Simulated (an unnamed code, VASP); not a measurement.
# GaAs (GaAsSb) in two plane-wave programs, part 2 of 2

Aim: how closely do two programs agree when they are given the same cell, functional and k mesh? The start cell is built, not measured: As first built, before any earlier steps moved the atoms (in the runner's words): 0 of 8 As sites hold Sb, ordered to mimic a random alloy; start cell by Vegard's rule. The cell is taken from a series of VASP runs on this material, whose earlier steps may have relaxed, scaled or displaced it; both programs get it as it stands.

VASP 6.6.1 and the unnamed code.

So far. Step 2 (unnamed code: single point, LDA): The run ends at a pressure of -0.14 GPa.

### 3. VASP: single point, LDA

Level of this step: LDA; plane waves and PAW (Ga_d, As) (VASP).

The same cell, functional (in two slightly different forms), mesh and smearing now go to VASP, with its own data sets and cutoff.

Lines of VASP's logs that name or quote its potential files are left out.

The input asks for a relaxation, which ended at its first step since no free force or stress exceeded the threshold; so it serves as a single point.

File INCAR:

```
SYSTEM = GaAs
PREC = Accurate
ENCUT = 400
EDIFF = 1E-06
NELM = 120
ISMEAR = 0
SIGMA = 0.02
LREAL = .FALSE.
ALGO = Normal
GGA = CA
NBANDS = 89
LORBIT = 11
LWAVE = .FALSE.
LCHARG = .FALSE.
KPAR = 8
IBRION = 2
NSW = 60
ISIF = 3
EDIFFG = -0.015
POTIM = 0.4
```

File POSCAR:

```
GaAs
1.0
    0.0000000000      5.6059467130      5.6059467130
    5.6059467130      0.0000000000      5.6059467130
    5.6059467130      5.6059467130      0.0000000000
Ga As
8 8
Direct
    0.0000000000      0.0000000000      0.0000000000
    0.0000000000      0.0000000000      0.5000000000
    0.0000000000      0.5000000000      0.0000000000
    0.0000000000      0.5000000000      0.5000000000
    0.5000000000      0.0000000000      0.0000000000
    0.5000000000      0.0000000000      0.5000000000
    0.5000000000      0.5000000000      0.0000000000
    0.5000000000      0.5000000000      0.5000000000
    0.1250000000      0.1250000000      0.1250000000
    0.1250000000      0.1250000000      0.6250000000
    0.1250000000      0.6250000000      0.1250000000
    0.1250000000      0.6250000000      0.6250000000
    0.6250000000      0.1250000000      0.1250000000
    0.6250000000      0.1250000000      0.6250000000
    0.6250000000      0.6250000000      0.1250000000
    0.6250000000      0.6250000000      0.6250000000
```

File KPOINTS:

```
Automatic mesh
0
Gamma
4 4 4
0 0 0
```

Potentials, in the order of the species: Ga_d and As (LDA family, release 64).

Launch:

```
$ mpirun -np 8 vasp_std
```

Numbers of over 12 decimals in the logs are rounded to 6 here.

The log of the run:

```text
[banner, memory and clock lines left out]
running    8 mpi-ranks, on    1 nodes
 distrk:  each k-point on    1 cores,    8 groups
 distr:  one band on    1 cores,    1 groups

 POSCAR found type information on POSCAR GaAs
 POSCAR found :  2 types and      16 ions
|                                                                             |
|           W    W    AA    RRRRR   N    N  II  N    N   GGGG   !!!           |
|           W    W   A  A   R    R  NN   N  II  NN   N  G    G  !!!           |
|           W    W  A    A  R    R  N N  N  II  N N  N  G       !!!           |
|           W WW W  AAAAAA  RRRRR   N  N N  II  N  N N  G  GGG   !            |
|           WW  WW  A    A  R   R   N   NN  II  N   NN  G    G                |
|           W    W  A    A  R    R  N    N  II  N    N   GGGG   !!!           |
|                                                                             |
|     For optimal performance we recommend to set                             |
|       NCORE = 2 up to number-of-cores-per-socket                            |
|     NCORE specifies how many cores store one orbital (NPAR=cpu/NCORE).      |
|     This setting can greatly improve the performance of VASP for DFT.       |
|     The default, NCORE=1 might be grossly inefficient on modern             |
|     multi-core architectures or massively parallel machines. Do your        |
|     Unfortunately you need to use the default for GW and RPA                |
|     calculations (for HF NCORE is supported but not extensively tested      |
|     yet).                                                                   |
|                                                                             |

 LDA part: xc-table for (Slater(with rela. corr.)+CA(PZ))
 , standard interpolation
 POSCAR, INCAR and KPOINTS ok, starting setup
 FFT: planning ... GRIDC
 FFT: planning ... GRID_SOFT
 FFT: planning ... GRID
 WAVECAR not read
 entering main loop
       N       E                     dE             d eps       ncg     rms          rms(c)
DAV:   1     0.137819436158E+04    0.13782E+04   -0.52956E+04  1568   0.199E+03
DAV:   2     0.218429942611E+03   -0.11598E+04   -0.11087E+04  1488   0.590E+02
DAV:   3    -0.550596258334E+02   -0.27349E+03   -0.25719E+03  1760   0.191E+02
DAV:   4    -0.777106426051E+02   -0.22651E+02   -0.22300E+02  1660   0.541E+01
DAV:   5    -0.789583882626E+02   -0.12477E+01   -0.12435E+01  1958   0.138E+01    0.880E+00
DAV:   6    -0.774371109109E+02    0.15213E+01   -0.23796E+00  2055   0.121E+01    0.489E+00
DAV:   7    -0.771054733420E+02    0.33164E+00   -0.12027E+00  1698   0.324E+00    0.139E+00
DAV:   8    -0.770914955265E+02    0.13978E-01   -0.20190E-01  1614   0.328E+00    0.366E-01
DAV:   9    -0.770907649358E+02    0.73059E-03   -0.31195E-02  1840   0.144E+00    0.137E-01
DAV:  10    -0.770909255852E+02   -0.16065E-03   -0.52482E-03  1750   0.421E-01    0.616E-02
DAV:  11    -0.770910705497E+02   -0.14496E-03   -0.86339E-04  2110   0.125E-01    0.479E-02
DAV:  12    -0.770910005612E+02    0.69989E-04   -0.19574E-04  1732   0.722E-02    0.111E-02
DAV:  13    -0.770910038610E+02   -0.32998E-05   -0.34702E-05  1471   0.170E-02    0.124E-02
DAV:  14    -0.770910107627E+02   -0.69017E-05   -0.19387E-05  1831   0.223E-02    0.392E-02
DAV:  15    -0.770910032423E+02    0.75204E-05   -0.25892E-05  1837   0.296E-02    0.483E-03
DAV:  16    -0.770910034051E+02   -0.16283E-06   -0.20367E-06  1085   0.514E-03
   1 F= -.77091003E+02 E0= -.77091003E+02  d E =-.770910E+02
 curvature:   0.00 expect dE= 0.000E+00 dE for cont linesearch  0.000E+00
 trial: gam= 0.00000 g(F)=  0.148E-43 g(S)=  0.147E-04 ort = 0.000E+00 (trialstep = 0.100E+01)
 search vector abs. value=  0.147E-04
 reached required accuracy - stopping structural energy minimisation
```

From OUTCAR (step 3):

```text
ion  position               nearest neighbor table
   1  0.000  0.000  0.000-  10 2.43   9 2.43  11 2.43  13 2.43
   2  0.000  0.000  0.500-   9 2.43  10 2.43  12 2.43  14 2.43
   3  0.000  0.500  0.000-  12 2.43  11 2.43   9 2.43  15 2.43
   4  0.000  0.500  0.500-  11 2.43  10 2.43  12 2.43  16 2.43
   5  0.500  0.000  0.000-  14 2.43  13 2.43   9 2.43  15 2.43
   6  0.500  0.000  0.500-  13 2.43  10 2.43  14 2.43  16 2.43
   7  0.500  0.500  0.000-  16 2.43  13 2.43  15 2.43  11 2.43
   8  0.500  0.500  0.500-  15 2.43  14 2.43  12 2.43  16 2.43
   9  0.125  0.125  0.125-   2 2.43   1 2.43   3 2.43   5 2.43
  10  0.125  0.125  0.625-   1 2.43   2 2.43   4 2.43   6 2.43
  11  0.125  0.625  0.125-   4 2.43   3 2.43   1 2.43   7 2.43
  12  0.125  0.625  0.625-   3 2.43   2 2.43   4 2.43   8 2.43
  13  0.625  0.125  0.125-   6 2.43   5 2.43   1 2.43   7 2.43
  14  0.625  0.125  0.625-   5 2.43   2 2.43   6 2.43   8 2.43
  15  0.625  0.625  0.125-   8 2.43   5 2.43   7 2.43   3 2.43
  16  0.625  0.625  0.625-   7 2.43   6 2.43   4 2.43   8 2.43

  LATTYP: Found a face centered cubic cell.
 ALAT       =    11.2118934260

 Subroutine GETGRP returns: Found 24 space group operations
 (whereof 24 operations were pure point group operations)

The static configuration has the point symmetry T_d .

 Found      8 irreducible k-points:

   k-points           NKPTS =      8   k-points in BZ     NKDIM =      8   number of bands    NBANDS=     89

   dimension x,y,z NGX =    54 NGY =   54 NGZ =   54
   dimension x,y,z NGXF=   108 NGYF=  108 NGZF=  108

   ENCUT  =  400.0 eV  29.40 Ry    5.42 a.u.  12.93 12.93 12.93*2*pi/ulx,y,z

   NELECT =     144.0000    total number of electrons

 k-points in reciprocal lattice and weights: Automatic mesh
   0.00000000  0.00000000  0.00000000       0.016
   0.25000000  0.00000000  0.00000000       0.125
   0.50000000  0.00000000  0.00000000       0.062
   0.25000000  0.25000000  0.00000000       0.094
   0.50000000  0.25000000  0.00000000       0.375
  -0.25000000  0.25000000  0.00000000       0.188
   0.50000000  0.50000000  0.00000000       0.047
  -0.25000000  0.50000000  0.25000000       0.094

 average (electrostatic) potential at core
       1 -67.3094       2 -67.3094       3 -67.3094       4 -67.3094       5 -67.3094
       6 -67.3094       7 -67.3094       8 -67.3094       9 -53.5605      10 -53.5605
      11 -53.5605      12 -53.5605      13 -53.5605      14 -53.5605      15 -53.5605
      16 -53.5605

 E-fermi :   4.1877

 k-point     1 :       0.0000    0.0000    0.0000
  band No.  band energies     occupation
    ...
     68       2.8625      2.00000
     69       2.8625      2.00000
     70       4.0485      2.00000
     71       4.0485      2.00000
     72       4.0485      2.00000
     73       4.5719      0.00000
     74       4.9826      0.00000
     75       4.9826      0.00000
     76       4.9826      0.00000
     77       4.9826      0.00000
    ...

 k-point     2 :       0.2500    0.0000    0.0000
  band No.  band energies     occupation
    ...
     68       2.5417      2.00000
     69       2.9886      2.00000
     70       2.9886      2.00000
     71       3.8003      2.00000
     72       3.8003      2.00000
     73       5.1097      0.00000
     74       5.6126      0.00000
     75       5.6126      0.00000
     76       5.6126      0.00000
     77       5.6349      0.00000
    ...

 k-point     3 :       0.5000    0.0000    0.0000
  band No.  band energies     occupation
    ...
     68       1.9278      2.00000
     69       3.3406      2.00000
     70       3.3406      2.00000
     71       3.3406      2.00000
     72       3.3406      2.00000
     73       5.4502      0.00000
     74       5.4502      0.00000
     75       6.1438      0.00000
     76       6.1438      0.00000
     77       6.1438      0.00000
    ...

  Total       -0.0451466     -0.0451466     -0.0451466      0.0000000      0.0000000      0.0000000
  in kB       -0.2052857     -0.2052857     -0.2052857      0.0000000      0.0000000      0.0000000
  external PRESSURE =      -0.2052857 kB  Pullay stress =       0.0000000 kB

  energy-cutoff  :      400.00
  volume of cell :      352.35
      direct lattice vectors                 reciprocal lattice vectors
     0.000000000  5.605946713  5.605946713    -0.089191001  0.089191001  0.089191001
     5.605946713  0.000000000  5.605946713     0.089191001 -0.089191001  0.089191001
     5.605946713  5.605946713  0.000000000     0.089191001  0.089191001 -0.089191001

 POSITION                                       TOTAL-FORCE (eV/Angst)
 -----------------------------------------------------------------------------------
      0.00000      0.00000      0.00000         0.000000      0.000000     -0.000000
      2.80297      2.80297      0.00000         0.000000      0.000000      0.000000
      2.80297      0.00000      2.80297         0.000000      0.000000     -0.000000
      5.60595      2.80297      2.80297         0.000000      0.000000      0.000000
      0.00000      2.80297      2.80297         0.000000      0.000000     -0.000000
      2.80297      5.60595      2.80297         0.000000      0.000000      0.000000
      2.80297      2.80297      5.60595         0.000000      0.000000     -0.000000
      5.60595      5.60595      5.60595         0.000000      0.000000     -0.000000
      1.40149      1.40149      1.40149        -0.000000     -0.000000      0.000000
      4.20446      4.20446      1.40149        -0.000000     -0.000000     -0.000000
      4.20446      1.40149      4.20446        -0.000000     -0.000000     -0.000000
      7.00743      4.20446      4.20446        -0.000000     -0.000000     -0.000000
      1.40149      4.20446      4.20446        -0.000000     -0.000000     -0.000000
      4.20446      7.00743      4.20446        -0.000000     -0.000000      0.000000
      4.20446      4.20446      7.00743        -0.000000     -0.000000      0.000000
      7.00743      7.00743      7.00743        -0.000000     -0.000000      0.000000
 -----------------------------------------------------------------------------------
    total drift:                                0.000006      0.000006      0.000008

  FREE ENERGIE OF THE ION-ELECTRON SYSTEM (eV)
  ---------------------------------------------------
  free  energy   TOTEN  =       -77.0910034051 eV

  energy  without entropy=      -77.0910034051  energy(sigma->0) =      -77.09100341

 reached required accuracy - stopping structural energy minimisation

 total charge
# of ion       s       p       d       tot
------------------------------------------
    1        0.894   0.832   9.998  11.724
    2        0.894   0.832   9.998  11.724
    3        0.894   0.832   9.998  11.724
    4        0.894   0.832   9.998  11.724
    5        0.894   0.832   9.998  11.724
    6        0.894   0.832   9.998  11.724
    7        0.894   0.832   9.998  11.724
    8        0.894   0.832   9.998  11.724
    9        1.215   1.613   0.033   2.862
   10        1.215   1.613   0.033   2.862
   11        1.215   1.613   0.033   2.862
   12        1.215   1.613   0.033   2.862
   13        1.215   1.613   0.033   2.862
   14        1.215   1.613   0.033   2.862
   15        1.215   1.613   0.033   2.862
   16        1.215   1.613   0.033   2.862
--------------------------------------------------
tot         16.873  19.566  80.246 116.685

[... 3 further parts left out ...]
```

CONTCAR:

```
GaAs
   1.00000000000000
     0.0000000000000000    5.6059467129999998    5.6059467129999998
     5.6059467129999998    0.0000000000000000    5.6059467129999998
     5.6059467129999998    5.6059467129999998    0.0000000000000000
  Ga              As
     8     8
Direct
     0.0000000000000000    0.0000000000000000    0.0000000000000000
     0.0000000000000000    0.0000000000000000    0.5000000000000000
     0.0000000000000000    0.5000000000000000    0.0000000000000000
     0.0000000000000000    0.5000000000000000    0.5000000000000000
     0.5000000000000000    0.0000000000000000    0.0000000000000000
     0.5000000000000000    0.0000000000000000    0.5000000000000000
     0.5000000000000000    0.5000000000000000    0.0000000000000000
     0.5000000000000000    0.5000000000000000    0.5000000000000000
     0.1250000000000000    0.1250000000000000    0.1250000000000000
     0.1250000000000000    0.1250000000000000    0.6250000000000000
     0.1250000000000000    0.6250000000000000    0.1250000000000000
     0.1250000000000000    0.6250000000000000    0.6250000000000000
     0.6250000000000000    0.1250000000000000    0.1250000000000000
     0.6250000000000000    0.1250000000000000    0.6250000000000000
     0.6250000000000000    0.6250000000000000    0.1250000000000000
     0.6250000000000000    0.6250000000000000    0.6250000000000000
```

### 4. Comparison

Known differences besides the potentials themselves: the two LDA forms differ slightly; the data sets hold 224 valence electrons in the unnamed code (default PAW (the set named soft_2) files) and 144 in VASP; the cutoff is 420 eV in the unnamed code and 400 eV in VASP; VASP's log shows a relativistic correction to its local exchange, the unnamed code's none. Total energies have different zeros and are not compared.

The two programs side by side:

```
              quantity  unnamed  VASP  difference
        pressure (GPa)   -0.14  -0.02       -0.11
gap on the k mesh (eV)   0.475  0.523      -0.049
```

A gap on the mesh is an upper bound, since the band edges may lie between its points. The unnamed code's pressure holds a Pulay correction of 0.03 GPa; VASP's holds none.

### 5. Outcome

| Property | Result |
| --- | --- |
| difference in gap on the k mesh (single point, LDA) | -0.049 eV |

**Reading.** The difference in gap on the k mesh is -0.049 eV (single point, LDA), within the 0.08 eV picked in this series as the mark of a large difference. Such differences can come from data sets, numerical settings and the points named under the comparisons, not from the functional's error against experiment.

[Lines on the potential files, build, host, timing and source positions are cut from VASP's logs without a mark.]

[Logs are printed without paths, hosts, clocks, repeated set-up lines and the standing remarks that a program may print on its own settings, such as how far it seeks lower states.]

[Hosts, paths, dates, database ids (printed as entryN), source tags and the programs' standing remarks are cut or masked in the printed files.]
